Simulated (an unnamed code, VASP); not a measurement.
**Mo2NO2 (Mo2NO2 MXene bilayer, AA) in two plane-wave programs**

One calculation is typed for both programs; each brings its own data sets. How far apart do they land? Of the first pair: The structure shown is the start of the unnamed-code relaxation below; VASP solves that cell, so the two are compared at the walk's first step.

Calculated with the unnamed code; plane waves, with VASP 6.6.1 beside it; PBE with D4.

### Step 1. The structure

The cell holds 10 atoms: 4 O, 4 Mo and 2 N. Cell: a = 2.953 Å, b = 2.953 Å, c = 55.185 Å, α = 90.0°, β = 90.0°, γ = 120.0°. Vacuum lies along c.

### Step 2. The unnamed code: relaxation, PBE with D4

The unnamed code runs on its default PAW (the set named soft_2) files.

The two programs are compared at the cell with which this relaxation starts, whose forces are those of its first step.

File input.yaml:

```yaml
crystal:
  lattice:
    - [2.953236, 0.0, 0.0]
    - [-1.476618, 2.5575773994, 0.0]
    - [0.0, 0.0, 55.1846380234]
  atoms:
    - { symbol: O, position: [0.3333333333, 0.6666666667, 0.3905072276] }
    - { symbol: Mo, position: [0.6666666667, 0.3333333333, 0.4110000912], spin: 1.0 }
    - { symbol: "N", position: [0.0, 0.0, 0.4321158996] }
    - { symbol: Mo, position: [0.3333333333, 0.6666666667, 0.4532317081], spin: 1.0 }
    - { symbol: O, position: [0.6666666667, 0.3333333333, 0.4737245717] }
    - { symbol: O, position: [0.3333333333, 0.6666666667, 0.5262754283] }
    - { symbol: Mo, position: [0.6666666667, 0.3333333333, 0.5467682919], spin: 1.0 }
    - { symbol: "N", position: [0.0, 0.0, 0.5678841004] }
    - { symbol: Mo, position: [0.3333333333, 0.6666666667, 0.5889999088], spin: 1.0 }
    - { symbol: O, position: [0.6666666667, 0.3333333333, 0.6094927724] }
  periodic: [true, true, false]
magnetization:
  spin_polarized: true
kpoints:
  mp_grid: { grid: [12, 12, 1] }
hamiltonian:
  xc: pbe
  dispersion: d4
scf:
  occupations: { method: fermi_dirac, width: 0.05 }
  convergence: { dr2_threshold: 1.0e-09 }
relax:
  f_tol: 0.004
  max_steps: 90
  cell: {}
output:
  write_potential: true
  write_density: true
  volumetric_format: npy
```

Command:

```bash
> dft run input.yaml --threads 4 --pin off --max-ram 12288MiB --backend cpu --events-out ev --progress --plain --runs-dir out
```

Numbers of over 12 decimals in the logs are rounded to 6 here.

What it wrote:

```text
Warning: relax.cell: scf.convergence.dr2_threshold = 1e-9 eV is looser than the 2.05030952505e-10 eV advised for a relaxation that steers and ends on the stress (1e-10 eV for each atom of the cell: 10, times the square of relax.cell.stress_2d_tol = 0.05 N/m over 22.1 Å (the atoms' height at the walk's start and 5 Å past either face), 2.264e-2 GPa, over a crystal's default 0.05). What an SCF threshold leaves in a stress goes as its square root, and in the free energy as the threshold itself, and one threshold admits the most on a small cell: [figures from the program's tests cut] Set scf.convergence.dr2_threshold to 2.05030952505e-10 eV or tighter. [rest of the remark cut]
Engine: dft, x86_64-unknown-linux-gnu
Pseudopotentials: kind: paw
Pseudopotential: O, paw, valence charge 6, recommended cutoff 420 eV (normal), O.paw
Pseudopotential: Mo, paw, valence charge 14, recommended cutoff 420 eV (normal), Mo.paw
Pseudopotential: N, paw, valence charge 5, recommended cutoff 420 eV (normal), N.paw
Functional definition: PBE
  parameter kappa = 0.804
  parameter beta = 0.066725
  exchange = pbe_x(kappa = kappa, mu = beta*pi^2/3)
  correlation = pbe_c(beta = beta)
Crystal: 10 atoms, lattice volume = 416.817 Å³
Basis set: ecut = 420 eV, 8009 PW (Γ), exchange–correlation on 40×40×750 points (8 copies of the dense FFT grid, shifted against one another)
Bands: 57, of which v1, the nominal top of the filled ones, is band 45 counted from 1 (44 counted from 0)
Symmetry: 12 space group operations
Space group: P-3m1 (ITA 164), of the structure as read, at distance tolerance 7.5e-5 Å
Magnetic group: BNS 164.85 (UNI 1315), of the structure as read, at distance tolerance 7.5e-5 Å
k-points: 19 of 144
Non-local potential: O, projectors of the file, l = 0: 2, l = 1: 2, l = 2: 1
Non-local potential: Mo, projectors of the file, l = 0: 3, l = 1: 2, l = 2: 2, l = 3: 1
Non-local potential: N, projectors of the file, l = 0: 2, l = 1: 2, l = 2: 1
PAW form: soft (Blöchl's): semilocal exchange-correlation on the pseudo side does not see the compensation charge
PAW one-centre angular grid: O, 110 points (default); XC on 64 Gauss nodes
PAW one-centre angular grid: Mo, 590 points (default); XC on 64 Gauss nodes
PAW one-centre angular grid: N, 110 points (default); XC on 64 Gauss nodes
Initial density: superposition of atomic densities (neutral atoms: chi_scale 0, normalization atom)
Starting moments: Σ|m| = 4 μB on 4 of 10 sites
Initial wavefunctions: pseudopotential atomic-orbital guess
Functional: x = pbe(κ = 0.804, μ = 0.219515), c = pbe(β = 0.066725)
SCF iter   1: F=—  HF=-22877.871887 eV  |F-HF|=—  |Δ(HF+E_count)|=         —  Δρ=5.65e-2 (↑5.65e-2 ↓5.12e-2)  dr2=5.60e1  dr2_m=1.63e-1  M=2.386 μB ∫|m|=2.465 μB  β_m=0.30  ethr=3.10e-3  ⟨swp⟩=13.3  Hψ=14973  notcnv=0  defer=9
Mixer restart at iter 1: flushing history
preconditioner: auto → LDOS  [metal: Δε(μ)=0.026 eV  Ē_g=11.600 eV  σ=0.050 eV  W_gap=0.13  n_scr=36 (ndim 8)  ℏωp=13.9 eV  f_vac=0.727  D(μ)=5.97/eV (n_scr^D=28)]
spin=Collinear: LDOS preconditioning applied to the charge; magnetization (m = ρ↑ − ρ↓) channel mixes plain (no charge-response kernel on spin).
SCF iter   2: F=—  HF=-22869.010026 eV  |F-HF|=—  |Δ(HF+E_count)|=    8.86e0  Δρ=3.53e-2 (↑3.53e-2 ↓3.21e-2)  dr2=2.31e1  dr2_m=7.98e-2  M=2.293 μB ∫|m|=2.389 μB  β_m=0.54  ethr=3.10e-3  ⟨swp⟩=4.8  Hψ=6551  notcnv=0  defer=88
SCF iter   3: F=—  HF=-22864.003014 eV  |F-HF|=—  |Δ(HF+E_count)|=    5.01e0  Δρ=6.02e-3 (↑5.93e-3 ↓6.02e-3)  dr2=5.65e-1  dr2_m=9.52e-3  M=1.931 μB ∫|m|=2.041 μB  β_m=0.61  ethr=3.10e-3  ⟨swp⟩=5.2  Hψ=7250  notcnv=0  defer=80
SCF iter   4: F=—  HF=-22864.018538 eV  |F-HF|=—  |Δ(HF+E_count)|=   1.55e-2  Δρ=2.27e-3 (↑2.27e-3 ↓1.83e-3)  dr2=3.12e-2  dr2_m=7.20e-3  M=1.724 μB ∫|m|=1.817 μB  β_m=0.70  ethr=6.27e-4  ⟨swp⟩=4.2  Hψ=4590  notcnv=0  defer=65
SCF iter   5: F=—  HF=-22864.104208 eV  |F-HF|=—  |Δ(HF+E_count)|=         —  Δρ=4.18e-3 (↑4.18e-3 ↓4.10e-3)  dr2=2.42e-3  dr2_m=6.48e-2  M=0.872 μB ∫|m|=0.945 μB  β_m=0.70  ethr=3.46e-5  ⟨swp⟩=3.4  Hψ=5604  notcnv=0  defer=65
SCF iter   6: F=—  HF=-22864.104102 eV  |F-HF|=—  |Δ(HF+E_count)|=   1.05e-4  Δρ=2.65e-3 (↑2.47e-3 ↓2.65e-3)  dr2=6.20e-4  dr2_m=2.49e-2  M=0.595 μB ∫|m|=0.644 μB  β_m=0.77  ethr=2.69e-6  ⟨swp⟩=3.6  Hψ=5323  notcnv=0  defer=65
[...]
basis re-selected at this cell: Δ(F+E_penalty+E_count) = -2.583e-3 eV, ΔP = +0.017 N/m vs the last step (what re-selecting the basis moved, of the pressure what is left beyond the Pulay correction that the steps carried, after the strain that the cell walked since its last selection, with what the two solves' SCF thresholds leave and, on support functions, any second-order correction that the steps lacked; it is no m [...]
WARN: The output density's exchange-correlation potential varies sharply where the density is thin. Do not read a vacuum level from v_tot or v_xc, or from such a field of the output density. On a cell that repeats whose density bears no net charge and no dipole along the vacuum's axis use v_es (v_loc + v_h of the components); under efield.dipole_correction with no amplitude use v_es + v_field, which holds any externa [...]
SCF converged after 5 iterations
Magnetization: -0.0000 μB (45.0000 up, 45.0000 down)
Absolute magnetization: 0.0000 μB (∫|ρ↑−ρ↓|, with the PAW one-centre terms)
Spin contamination: 0.0000 ħ² per cell (⟨S²⟩ above its minimum at these occupations)
Per-site moments (μB) at R_I (Å): [(1.582763615281359e-7, 0.862032), (-4.784431455940903e-6, 0.862032), (-7.732185426533926e-7, 0.862680), (-4.882562600521124e-6, 0.859475), (1.3651528795362933e-7, 0.859475), (1.3651528799443546e-7, 0.859475), (-4.882562600539849e-6, 0.859475), (-7.732185426582167e-7, 0.862680), (-4.784431455936369e-6, 0.862032), (1.582763614985045e-7, 0.862032)]
Free energy (F): -22865.414743 eV
Harris-Foulkes:  -22865.414742 eV  (|F-HF|=1.65e-6)
Internal energy: -22865.365335 eV  (E = F + TS)
E sigma→0 (E₀):  -22865.390039 eV
Entropy (-TS):   -0.049408 eV (-4.941 meV/atom)
Fermi energy:    -6.115188 eV
--- Per-component energies (eV) ---
  E_band       = -2345.089007
  E_kinetic    = 2732.373479
  E_local      = -840171.016013  (includes V_loc(G=0)·N_el)
  E_nonlocal   = 851.781574
  E_hartree    = 418220.641689
  E_xc         = -1149.799242
  E_vxc        = -1446.403154  (∫ρ·V_xc dr)
  E_paw        = -13689.412621  (= ΣΔE_a)
  E_vpaw       = -753.120709  (= ΣTr[D̂ρ^β])
  E_aug_tail   = 0.010094  (compensation charges beyond the density's cutoff)
  E_ewald      = 410343.164019
  E_disp       = -3.108313  (pairwise vdW)
  E_smearing   = -0.049408  (= −TS)
  E_closure    = -0.000000  (closes the sum)
  Σ components = -22865.414743   (vs F -22865.414743, Δ=0.00e0)
--- Forces (eV/Å), atoms counted from 1 ---
  atom   1  O      0.00000000     0.00000000    -0.00050785
  atom   2  Mo    -0.00000000     0.00000000    -0.00262405
  atom   3  N      0.00000000     0.00000000     0.00303309
  atom   4  Mo     0.00000000    -0.00000000    -0.00044384
  atom   5  O     -0.00000000    -0.00000000     0.00070264
  atom   6  O     -0.00000000     0.00000000    -0.00070264
  atom   7  Mo    -0.00000000     0.00000000     0.00044384
  atom   8  N     -0.00000000    -0.00000000    -0.00303309
  atom   9  Mo     0.00000000    -0.00000000     0.00262405
  atom  10  O     -0.00000000    -0.00000000     0.00050785
  max |Σ_I F_I| component: 2.78e-17 eV/Å
--- 2D stress c σ (N/m, compression-positive) ---
        0.024012       0.000000      -0.000000
        0.000000       0.024012      -0.000000
       -0.000000      -0.000000       0.000000
  P = ½ c Tr σ = 0.0240 N/m
--- Band table (eV; the first three rows and the last of 38) ---
  k-point 0 ↑: bands = [... 41 lower, -8.6144, -8.6008, -8.6008, -6.4692, -6.3961, -5.3754, -5.3754, -5.3640, ... 8 higher]
  k-point 1 ↑: bands = [... 41 lower, -8.0955, -8.0704, -8.0576, -6.6223, -6.5829, -5.3146, -5.3078, -5.1638, ... 8 higher]
  k-point 2 ↑: bands = [... 41 lower, -7.7760, -7.4887, -7.4452, -6.5552, -6.5164, -5.0707, -5.0665, -4.9319, ... 8 higher]
  k-point 18 ↓: bands = [... 41 lower, -7.0487, -6.8400, -6.8400, -6.8354, -6.8040, -4.6070, -4.6070, -4.4788, ... 8 higher]
  the weakly bound empty levels are not read free of the cell's end (no_gap_told)
--- Relaxed structure (11 steps of the walk, 11 accepted, 2 SCFs on fresh bases) ---
  F+E_penalty+E_count = -22865.41474341 eV   max|allowed force component| = 3.033e-3 eV/Å   (the final SCF, on the basis selected at the relaxed cell)
  cell:  # Å, volume = 471.7944 Å³
    - [3.141969, 0, 0]
    - [-1.570985, 2.721025, 0]
    - [0, 0, 55.1846380234]
  atoms:
    - { symbol: O, position: [0.333333, 0.666667, 0.403778] }
    - { symbol: Mo, position: [0.666667, 0.333333, 0.422579] }
    - { symbol: N, position: [1.933857101026077e-17, 0, 0.441438] }
    - { symbol: Mo, position: [0.333333, 0.666667, 0.460338] }
    - { symbol: O, position: [0.666667, 0.333333, 0.478912] }
    - { symbol: O, position: [0.333333, 0.666667, 0.521088] }
    - { symbol: Mo, position: [0.666667, 0.333333, 0.539662] }
    - { symbol: N, position: [-1.9338571010261484e-17, 0, 0.558562] }
    - { symbol: Mo, position: [0.333333, 0.666667, 0.577421] }
    - { symbol: O, position: [0.666667, 0.333333, 0.596222] }
```

Wall time 5.1 min (4 threads of Intel Xeon Platinum 8488C (Sapphire Rapids), shared host); peak memory 1.6 GiB.

In the SCF lines HF is the Harris–Foulkes energy and dr2 the Hartree energy of the density residual, in eV; the loop may stop once dr2 is under the threshold and the program's other checks hold. Hψ counts applications of the Hamiltonian.

(Continued in part 2 of 2.)

[Lines on the potential files, build, host, timing and source positions are cut from VASP's logs without a mark.]

[Logs are printed without paths, hosts, clocks, repeated set-up lines and the standing remarks that a program may print on its own settings, such as how far it seeks lower states.]

[Hosts, paths, dates, database ids (printed as entryN), source tags and the programs' standing remarks are cut or masked in the printed files.]

[VASP runs that did not converge can be left out without a line of their own.]
